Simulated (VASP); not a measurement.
# ZnPd3 (Pm-3n) in VASP: single point with r2SCAN

Aim: the single point of ZnPd3 with r2SCAN.

Everything below comes from runs of VASP 6.6.1. Logs are shortened: lines on timing, memory, paths and dates and some standing lists are left out, and cuts for length are marked.

## (1) The crystal as given

Symmetry: Pm-3n, No. 223, cubic system. The conventional cell has a = 4.931 Å, b = 4.931 Å, c = 4.931 Å, α = 90.00°, β = 90.00°, γ = 90.00°. Pd (site symmetry -4m2) is surrounded by 2 Pd at 2.47 Å and 4 Zn at 2.76 Å. Zn (site symmetry m-3) is surrounded by 12 Pd at 2.76 Å.

The cell was built by a generator and needn't be a form met in nature.

## (2) Single point, r2SCAN

Input file POSCAR:

```
ZnPd3
1.0
    4.9306496400      0.0000000000      0.0000000000
    0.0000000000      4.9306496400      0.0000000000
    0.0000000000      0.0000000000      4.9306496400
Pd Zn
6 2
Direct
    0.2500000000      0.0000000000      0.5000000000
    0.5000000000      0.7500000000      0.0000000000
    0.7500000000      0.0000000000      0.5000000000
    0.5000000000      0.2500000000      0.0000000000
    0.0000000000      0.5000000000      0.7500000000
    0.0000000000      0.5000000000      0.2500000000
    0.0000000000      0.0000000000      0.0000000000
    0.5000000000      0.5000000000      0.5000000000
```

Input file INCAR.step1:

```
PREC = Accurate ; ENCUT = 520
ISMEAR = -1 ; SIGMA = 0.0581
LREAL = F ; LASPH = T
NELM = 100 ; NBANDS = 52
GGA = PE ; ALGO = Normal
EDIFF = 1E-4 ; LWAVE = T
LCHARG = F
```

Input file INCAR.step2:

```
PREC = Accurate ; ENCUT = 520
EDIFF = 1E-6 ; ISMEAR = -1
SIGMA = 0.0581 ; LREAL = F
LASPH = T ; NELM = 100
ALGO = Normal ; ISIF = 2
LWAVE = F ; LCHARG = F
METAGGA = R2SCAN ; LMIXTAU = T
NBANDS = 52 ; ISTART = 1
```

Input file KPOINTS:

```
Automatic mesh
0
Gamma
  7 7 7
```

Potentials or basis: VASP PAW PBE potentials, release 64 (Pd, Zn).

On the command line:

```bash
cat potpaw_PBE.64/Pd/POTCAR potpaw_PBE.64/Zn/POTCAR > POTCAR
cp INCAR.step1 INCAR
mpirun -np 1 vasp_std > vasp.out
cp INCAR.step2 INCAR
mpirun -np 1 vasp_std > vasp.out
```

OUTCAR:

```text
PREC = Accurate
   ENCUT = 520
   EDIFF = 1E-6
   ISMEAR = -1
   LREAL = F
   LASPH = T
   NELM = 100
   ISIF = 2
   METAGGA = R2SCAN
   ISTART = 1

 ion  position               nearest neighbor table
   1  0.250  0.000  0.500-   3 2.47   3 2.47   8 2.76   7 2.76   8 2.76   7 2.76   4 3.02   2 3.02
                             4 3.02   5 3.02   5 3.02   6 3.02   6 3.02   2 3.02
   2  0.500  0.750  0.000-   4 2.47   4 2.47   8 2.76   8 2.76   7 2.76   7 2.76   1 3.02   1 3.02
                             3 3.02   5 3.02   6 3.02   5 3.02   6 3.02   3 3.02
   3  0.750  0.000  0.500-   1 2.47   1 2.47   8 2.76   7 2.76   8 2.76   7 2.76   4 3.02   2 3.02
                             4 3.02   5 3.02   5 3.02   6 3.02   6 3.02   2 3.02
   4  0.500  0.250  0.000-   2 2.47   2 2.47   8 2.76   8 2.76   7 2.76   7 2.76   3 3.02   1 3.02
                             3 3.02   5 3.02   6 3.02   5 3.02   6 3.02   1 3.02
   5  0.000  0.500  0.750-   6 2.47   6 2.47   8 2.76   7 2.76   7 2.76   8 2.76   3 3.02   4 3.02
                             1 3.02   3 3.02   1 3.02   2 3.02   4 3.02   2 3.02
   6  0.000  0.500  0.250-   5 2.47   5 2.47   8 2.76   7 2.76   7 2.76   8 2.76   3 3.02   4 3.02
                             1 3.02   3 3.02   1 3.02   2 3.02   4 3.02   2 3.02
   7  0.000  0.000  0.000-   1 2.76   2 2.76   3 2.76   4 2.76   5 2.76   6 2.76   1 2.76   3 2.76
                             5 2.76   6 2.76   2 2.76   4 2.76
   8  0.500  0.500  0.500-   1 2.76   2 2.76   3 2.76   4 2.76   5 2.76   6 2.76   2 2.76   4 2.76
                             1 2.76   3 2.76   5 2.76   6 2.76

  LATTYP: Found a simple cubic cell.
 ALAT       =     4.9306496400

  Lattice vectors:

 A1 = (   4.9306496400,   0.0000000000,   0.0000000000)
 A2 = (   0.0000000000,   4.9306496400,   0.0000000000)
 A3 = (   0.0000000000,   0.0000000000,   4.9306496400)

Analysis of symmetry for initial positions (statically):
=====================================================================
 Subroutine PRICEL returns:
 Original cell was already a primitive cell.

 Routine SETGRP: Setting up the symmetry group for a
 simple cubic supercell.

 Subroutine GETGRP returns: Found 48 space group operations
 (whereof 24 operations were pure point group operations)
 out of a pool of 48 trial point group operations.

The static configuration has the point symmetry T_h .
 The point group associated with its full space group is O_h .

Analysis of symmetry for dynamics (positions and initial velocities):
=====================================================================
 Subroutine PRICEL returns:
 Original cell was already a primitive cell.

 Routine SETGRP: Setting up the symmetry group for a
 simple cubic supercell.

 Subroutine GETGRP returns: Found 48 space group operations
 (whereof 24 operations were pure point group operations)
 out of a pool of 48 trial point group operations.

The dynamic configuration has the point symmetry T_h .
 The point group associated with its full space group is O_h .

 Subroutine INISYM returns: Found 48 space group operations
 (whereof 24 operations are pure point group operations),
 and found     1 'primitive' translations

----------------------------------------------------------------------------------------

                                     Primitive cell

  volume of cell :     119.8705

  direct lattice vectors                    reciprocal lattice vectors
     4.930649640  0.000000000  0.000000000     0.202813031  0.000000000  0.000000000
     0.000000000  4.930649640  0.000000000     0.000000000  0.202813031  0.000000000
     0.000000000  0.000000000  4.930649640     0.000000000  0.000000000  0.202813031

  length of vectors
     4.930649640  4.930649640  4.930649640     0.202813031  0.202813031  0.202813031

  position of ions in fractional coordinates (direct lattice)
     0.250000000  0.000000000  0.500000000
     0.500000000  0.750000000  0.000000000
     0.750000000  0.000000000  0.500000000
     0.500000000  0.250000000  0.000000000
     0.000000000  0.500000000  0.750000000
     0.000000000  0.500000000  0.250000000
     0.000000000  0.000000000  0.000000000
     0.500000000  0.500000000  0.500000000

  ion indices of the primitive-cell ions
   primitive index   ion index
                 1           1
                 2           2
                 3           3
                 4           4
                 5           5
                 6           6
                 7           7
                 8           8

----------------------------------------------------------------------------------------

 KPOINTS: Automatic mesh

Automatic generation of k-mesh.
 Grid dimensions read from file:
 generate k-points for:    7    7    7

 Generating k-lattice:

  Cartesian coordinates                     Fractional coordinates (reciprocal lattice)
     0.028973290  0.000000000  0.000000000     0.142857143  0.000000000  0.000000000
     0.000000000  0.028973290  0.000000000     0.000000000  0.142857143  0.000000000
     0.000000000  0.000000000  0.028973290     0.000000000  0.000000000  0.142857143

  Length of vectors
     0.028973290  0.028973290  0.028973290

  Shift w.r.t. Gamma in fractional coordinates (k-lattice)
     0.000000000  0.000000000  0.000000000

 Subroutine IBZKPT returns following result:
 ===========================================

 Found     20 irreducible k-points:

 Following reciprocal coordinates:
            Coordinates               Weight
  0.000000  0.000000  0.000000      1.000000
  0.142857  0.000000  0.000000      6.000000
  0.285714  0.000000  0.000000      6.000000
  0.428571  0.000000  0.000000      6.000000
  0.142857  0.142857  0.000000     12.000000
  0.285714  0.142857  0.000000     24.000000
[... 12 lines left out ...]
  0.428571  0.428571  0.285714     24.000000
  0.428571  0.428571  0.428571      8.000000
   k-points           NKPTS =     20   k-points in BZ     NKDIM =     20   number of bands    NBANDS=     52
   number of dos      NEDOS =    301   number of ions     NIONS =      8
   total plane-waves  NPLWV =  64000
   dimension x,y,z NGX =    40 NGY =   40 NGZ =   40
   dimension x,y,z NGXF=    80 NGYF=   80 NGZF=   80
   ions per type =               6   2
   NGX,Y,Z   is equivalent  to a cutoff of  13.49, 13.49, 13.49 a.u.
   NGXF,Y,Z  is equivalent  to a cutoff of  26.97, 26.97, 26.97 a.u.
 SYSTEM =  unknown system
   PREC   = accura    normal or accurate (medium, high low for compatibility)
   ISTART =      1    job   : 0-new  1-cont  2-samecut
   ICHARG =      0    charge: 1-file 2-atom 10-const
   ISPIN  =      1    spin polarized calculation?
   LNONCOLLINEAR =      F non collinear calculations
   LSORBIT =      F    spin-orbit coupling
   LASPH  =      T    aspherical Exc in radial PAW
   ENCUT  =  520.0 eV  38.22 Ry    6.18 a.u.   9.17  9.17  9.17*2*pi/ulx,y,z
   NELM   =    100;   NELMIN=  2; NELMDL=  0     # of ELM steps
   EDIFF  = 0.1E-05   stopping-criterion for ELM
   LREAL  =      F    real-space projection
   EDIFFG = 0.1E-04   stopping-criterion for IOM
   NSW    =      0    number of steps for IOM
   IBRION =     -1    ionic relax: 0-MD 1-quasi-New 2-CG
   NFREE  =      0    steps in history (QN), initial steepest desc. (CG)
   ISIF   =      2    stress and relaxation
   ISYM   =      2    0-nonsym 1-usesym 2-fastsym
   POTIM  = 0.5000    time-step for ionic-motion
   TEBEG  =    0.0;   TEEND  =   0.0 temperature during run
   PSTRESS=    0.0 pullay stress
   NELECT =      84.0000    total number of electrons
   NUPDOWN=      -1.0000    fix difference up-down
   EMIN   =  10.00;   EMAX   =-10.00  energy-range for DOS
   EFERMI =   0.00;   METHOD = LEGACY
   ISMEAR =    -1;   SIGMA  =   0.06  broadening in eV -4-tet -1-fermi 0-gaus
   EFERMI_NEDOS =   21; number of points for ismear=-14 and -15
   IALGO  =     38    algorithm
   IMIX   =      4    mixing-type and parameters
     AMIX     =   0.40;   BMIX     =  1.00
     AMIX_MAG =   1.60;   BMIX_MAG =  1.00
  volume/ion in A,a.u.               =      14.98       101.12
  Fermi-wavevector in a.u.,A,eV,Ry     =   1.454110  2.747869 28.768628  2.114434
  Thomas-Fermi vector in A             =   2.571298
   LORBIT       =      0    0 simple, 1 ext, 2 COOP (PROOUT), +10 PAW based schemes
   METAGGA = R2SCAN    functional components
   LHFCALC =     F    Hartree Fock is set to
   AEXX    =    0.0000 exact exchange contribution
   IVDW    =     0    specifies the selected vdW correction
   LEPSILON=     F    determine dielectric tensor
   LRPA    =     F    only Hartree local field effects (RPA)
 non-spin polarized calculation
  energy-cutoff  :      520.00
  volume of cell :      119.87
 maximum number of plane-waves:      3242
 NGX is ok and might be reduce to    40
   NGX = 19   NGY = 19   NGZ = 19

 number of electron      84.0000011 magnetization

 Free energy of the ion-electron system (eV)
  ---------------------------------------------------
  ext. energy  EPLUGINS =         0.00000000
  ---------------------------------------------------
  free energy    TOTEN  =      -156.87392660 eV

  energy without entropy =     -156.80179298  energy(sigma->0) =     -156.83785979

 E-fermi :   7.6781     XC(G=0): -13.6469

 val. band max:        7.6735266720   @ k =   0.4286   0.4286   0.1429
 cond. band min:       7.6794454017   @ k =   0.2857   0.2857   0.2857
 fundamental gap:      0.0059187296
 Fermi energy:         7.6781179083

 k-point     1 :       0.0000    0.0000    0.0000
  band No.  band energies     occupation
      1      -0.3982      2.00000
      2       0.5240      2.00000
      3       0.5240      2.00000
      4       0.6568      2.00000
      5       0.6568      2.00000
      6       0.6568      2.00000
[... 44 lines left out ...]
     51      14.9624      0.00000
     52      16.2055      0.00000
[... 1043 lines left out ...]
     51      19.0411      0.00000
     52      19.0411      0.00000

------------------------ aborting loop because EDIFF is reached ----------------------------------------

  FORCE on cell =-STRESS in cart. coord.  units (eV):
  Direction    XX          YY          ZZ          XY          YZ          ZX
  --------------------------------------------------------------------------------------
  -------------------------------------------------------------------------------------
  Total        0.4532051      0.4532051      0.4532051     -0.0000000      0.0000000     -0.0000000
  in kB        6.0574936      6.0574936      6.0574936     -0.0000000      0.0000000     -0.0000000
  external PRESSURE =       6.0574936 kB  Pullay stress =       0.0000000 kB

 VOLUME and BASIS-vectors are now :
 -----------------------------------------------------------------------------
  energy-cutoff  :      520.00
  volume of cell :      119.87
      direct lattice vectors                 reciprocal lattice vectors
     4.930649640  0.000000000  0.000000000     0.202813031  0.000000000  0.000000000
     0.000000000  4.930649640  0.000000000     0.000000000  0.202813031  0.000000000
     0.000000000  0.000000000  4.930649640     0.000000000  0.000000000  0.202813031

 POSITION                                       TOTAL-FORCE (eV/Angst)
 -----------------------------------------------------------------------------------
      1.23266      0.00000      2.46532         0.000000     -0.000000      0.000000
      2.46532      3.69799      0.00000        -0.000000      0.000000      0.000000
      3.69799      0.00000      2.46532        -0.000000     -0.000000      0.000000
      2.46532      1.23266      0.00000         0.000000     -0.000000     -0.000000
      0.00000      2.46532      3.69799         0.000000      0.000000      0.000000
      0.00000      2.46532      1.23266         0.000000     -0.000000     -0.000000
      0.00000      0.00000      0.00000        -0.000000      0.000000     -0.000000
      2.46532      2.46532      2.46532        -0.000000      0.000000     -0.000000
 -----------------------------------------------------------------------------------
    total drift:                               -0.000000     -0.000000     -0.000000

  FREE ENERGIE OF THE ION-ELECTRON SYSTEM (eV)
  ---------------------------------------------------
  free  energy   TOTEN  =      -156.8739265976 eV

  energy  without entropy=     -156.8017929791  energy(sigma->0) =     -156.83785979
```

Run time: 6 min. Hardware: 1 thread of Intel Xeon Platinum 8488C (Sapphire Rapids), shared host; peak memory 0.3 GiB.

What came out:

```yaml
Free_energy: -156.8739 eV
Pressure: 0.6 GPa
Band_gap_on_the_k_mesh: none (metal or under the smearing width)
```

Levels at points of the mesh, in eV from the Fermi level:
```
           k point  band 40  band 41  band 42  band 43  band 44  band 45
(0.00, 0.00, 0.00)    -0.51    -0.51     2.15     2.15     2.15     2.40
```

Caveat: the PAW data sets were made with another functional, which shifts forces and pressure a little.
